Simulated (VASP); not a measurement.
Level of theory: PBE GGA, VASP's PBE PAW potentials (set 64) (plane waves; VASP).

The input files of a VASP run:

**INCAR**
```
SYSTEM  =  PbSe
PREC  =  Normal; ENCUT  =  500; LREAL  =  .FALSE.
LASPH  =  .TRUE.; NBANDS  =  88
EDIFF  =  1E-8; NELM  =  1; ALGO  =  Exact
ISMEAR  =  0; SIGMA  =  0.01
GGA  =  PE
LWAVE  =  .TRUE.; LCHARG  =  .FALSE.
LOPTICS  =  .TRUE.
```

**KPOINTS**
```
K-points
0
G
4 4 4
0 0 0
```

**POSCAR**
```
PbSe
1
    0.0000000000     3.0908250000     3.0908250000
    3.0908250000     0.0000000000     3.0908250000
    3.0908250000     3.0908250000     0.0000000000
Pb Se
1 1
Direct
  0.0000000000   0.0000000000   0.0000000000
  0.5000000000   0.5000000000   0.5000000000
```

POTCAR, in this order: Pb_d_GW Se_GW (PBE.64 set). Program: vasp_std. Read from the step before: WAVECAR.

The resulting files:

File OSZICAR:
```
       N       E                     dE             d eps       ncg     rms          rms(c)
DIA:   1    -0.818252467338E+01   -0.81825E+01    0.00000E+00     0   0.000E+00
   1 F= -.81825247E+01 E0= -.81825247E+01  d E =-.552553E-52
 imaginary and real dielectric function
```

**OUTCAR**
```


 plasma frequency squared (from intraband transitions) (eV^2)
  --------------------------------------------------------------------------------------
       0.000       0.000       0.000
       0.000       0.000       0.000
       0.000       0.000       0.000

 plasma frequency squared (from interband transitions, int dw w eps(2)(w)) (eV^2)
  --------------------------------------------------------------------------------------
     588.133       0.000       0.000       0.000      -0.000      -0.000
       0.000      -0.000     588.133       0.000      -0.000      -0.000
      -0.000       0.000      -0.000       0.000     588.133       0.000
```
(Selected blocks of OUTCAR.)

**OUTCAR**
```
 val. band max:        2.8711625244   @ k =   0.5000   0.0000   0.0000

 cond. band min:       3.2523182164   @ k =   0.5000   0.0000   0.0000



 k-point     1 :       0.0000    0.0000    0.0000
  band No.  band energies     occupation
      1    -136.5471      2.00000
      2     -13.8537      2.00000
      3     -13.8537      2.00000
      4     -13.8537      2.00000
      5     -13.8486      2.00000
      6     -13.8486      2.00000
      7     -10.4576      2.00000
      8      -3.4635      2.00000
      9       1.1473      2.00000
     10       1.1473      2.00000
     11       1.1473      2.00000
     12       7.5389      0.00000
     13       7.5389      0.00000
     14       7.5389      0.00000
     15       9.4792      0.00000
     16       9.4792      0.00000
     17       9.4792      0.00000
     18      11.0949      0.00000
     19      11.1489      0.00000
     20      11.8846      0.00000
     21      11.8846      0.00000
     22      22.6123      0.00000
     23      22.6123      0.00000
     24      22.6123      0.00000
     25      23.8146      0.00000
     26      23.8146      0.00000
     27      23.8146      0.00000
     28      25.2859      0.00000
     29      25.2859      0.00000
     30      25.2859      0.00000
     31      26.6366      0.00000
     32      26.6366      0.00000
     33      29.6071      0.00000
     34      31.2473      0.00000
     35      31.2473      0.00000
     36      31.2473      0.00000
     37      32.1542      0.00000
     38      34.0404      0.00000
     39      34.0404      0.00000
     40      34.0404      0.00000
     41      35.0686      0.00000
     42      35.0686      0.00000
     43      36.3730      0.00000
     44      36.3730      0.00000
     45      36.3730      0.00000
     46      37.1159      0.00000
     47      37.1159      0.00000
     48      37.1159      0.00000
     49      38.1028      0.00000
     50      38.1028      0.00000
     51      38.1028      0.00000
     52      38.9091      0.00000
...
```

This step diagonalises the Hamiltonian once, starting from the orbitals of the step before, so its total energy is only as good as the density those orbitals give. Unless said otherwise, spin-orbit coupling is left out, though it shifts the bands of the heavy elements here.

The structure comes from a computed database's PbSe entry (Fm-3m); how it stands against other phases isn't given here. The cell was not relaxed at this level. The k-mesh is coarse (spacing up to 0.44 per Å, 2π included), so the numbers may not be converged in it.
